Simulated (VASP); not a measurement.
An input for the unnamed code (written as the equivalent of a VASP run, and not itself run):

Unnamed-code input:
```yaml
crystal:
  lattice:
    - [0.0000000, 3.0050000, 3.0050000]
    - [3.0050000, 0.0000000, 3.0050000]
    - [3.0050000, 3.0050000, 0.0000000]
  symmetry: { detect: false }
  atoms:
    - { symbol: Cs, position: [0.0000000, 0.0000000, 0.0000000] }
    - { symbol: F, position: [0.5000000, 0.5000000, 0.5000000] }
kpoints:
  mp_grid: { grid: [7, 7, 7] }
hamiltonian:
  xc: pbe
  pseudopotentials: { kind: paw }
scf:
  occupations: { method: gaussian, width: 0.05 }
  max_iter: 100
output: { forces: true, stress: true, eigenvalues: true }
```

Task: Translate this input to VASP (INCAR, KPOINTS, POSCAR, choice of POTCAR).

Result: Several could match; the one computed here: 
### INCAR
```
! general
SYSTEM   =  CsF
PREC     =  Accurate
ENCUT    =  520
LREAL    =  .FALSE.
LASPH    =  .TRUE.
ISYM     =  0

! electronic loop
EDIFF    =  1E-6
NELM     =  100
ALGO     =  Normal
LMAXMIX  =  4

! smearing
ISMEAR   =  0
SIGMA    =  0.05

! functional
GGA      =  PE

! ions
ISIF     =  2

! output
LWAVE    =  .FALSE.
LCHARG   =  .FALSE.
```

### KPOINTS
```
Automatic mesh
0
Gamma
7 7 7
0 0 0
```

File POSCAR:
```
CsF
1
    0.0000000000     3.0050000000     3.0050000000
    3.0050000000     0.0000000000     3.0050000000
    3.0050000000     3.0050000000     0.0000000000
Cs F
1 1
Direct
  0.0000000000   0.0000000000   0.0000000000
  0.5000000000   0.5000000000   0.5000000000
```

POTCAR, in this order: Cs_sv F (PBE.64 set). Program: vasp_std.

The two are equivalent in intent, not identical: each code has its own PAW files, so the cut-off isn't converted (ENCUT is set for VASP's; basis.ecutwfc is left out, and the unnamed code then takes the one that its files recommend); the unnamed code stops its SCF on the density residual and VASP on the energy change (EDIFF).

The compound is CsF in the rock salt structure. The cell was not relaxed at this level. The run is one of a series of settings (ISYM = 0 against the base run), some of them coarse on purpose.
